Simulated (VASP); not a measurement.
VASP input:

File POSCAR:
```
SrGaSnH
1
    4.4874200000     0.0000000000     0.0000000000
   -2.2437100000     3.8862200000     0.0000000000
    0.0000000000     0.0000000000     5.1655200000
Sr Ga Sn H
1 1 1 1
Direct
  0.0000000000   0.0000000000   0.9984600000
  0.6666670000   0.3333330000   0.6008800000
  0.3333330000   0.6666670000   0.4505600000
  0.6666670000   0.3333330000   0.9394000000
```

INCAR:
```
SYSTEM = SrGaSnH
PREC = Accurate
ENCUT = 400
EDIFF = 1E-6
NELM = 100
ALGO = Normal
LREAL = .FALSE.
LASPH = .TRUE.
ISMEAR = 0
SIGMA = 0.05
GGA = PE
LMAXMIX = 4
LWAVE = .FALSE.
LCHARG = .FALSE.
ISIF = 2
LSORBIT = .TRUE.
MAGMOM = 0 0 0 0 0 0 0 0 0 0 0 0
GGA_COMPAT = .FALSE.
```

File KPOINTS:
```
Automatic
0
gamma
5 5 4
```

POTCAR, in this order: Sr_sv Ga_d Sn_d H (PBE.64 set). Program: vasp_ncl.

### Question
Write an equivalent input for Quantum ESPRESSO's pw.x.

### Answer
One equivalent input (not run):
```
&CONTROL
  calculation = 'scf'
  pseudo_dir = './pseudo'
  outdir = './out'
  tprnfor = .true.
  tstress = .true.
/
&SYSTEM
  ibrav = 0
  nat = 4
  ntyp = 4
  ecutwfc = 80
  occupations = 'smearing'
  smearing = 'gaussian'
  degauss = 0.003675
  input_dft = 'pbe'
  noncolin = .true.
  lspinorb = .true.
/
&ELECTRONS
  conv_thr = 7.3e-08
  electron_maxstep = 100
/
ATOMIC_SPECIES
  Sr 87.620 Sr.upf
  Ga 69.723 Ga.upf
  Sn 118.710 Sn.upf
  H 1.008 H.upf
CELL_PARAMETERS angstrom
     4.4874200    0.0000000    0.0000000
    -2.2437100    3.8862200    0.0000000
     0.0000000    0.0000000    5.1655200
ATOMIC_POSITIONS crystal
  Sr   0.0000000  0.0000000  0.9984600
  Ga   0.6666670  0.3333330  0.6008800
  Sn   0.3333330  0.6666670  0.4505600
  H    0.6666670  0.3333330  0.9394000
K_POINTS automatic
  5 5 4 0 0 0
```
What does not carry over: the potentials are each code's own (VASP's PAW set, PseudoDojo norm-conserving files, fully relativistic, in pw.x), so ENCUT and ecutwfc are chosen apart and not converted; conv_thr bounds pw.x's estimated SCF error, while EDIFF bounds the energy change between steps.

The structure comes from a computed database's SrGaSnH entry (P3m1); how it stands against other phases isn't given here. The cell was not relaxed at this level.
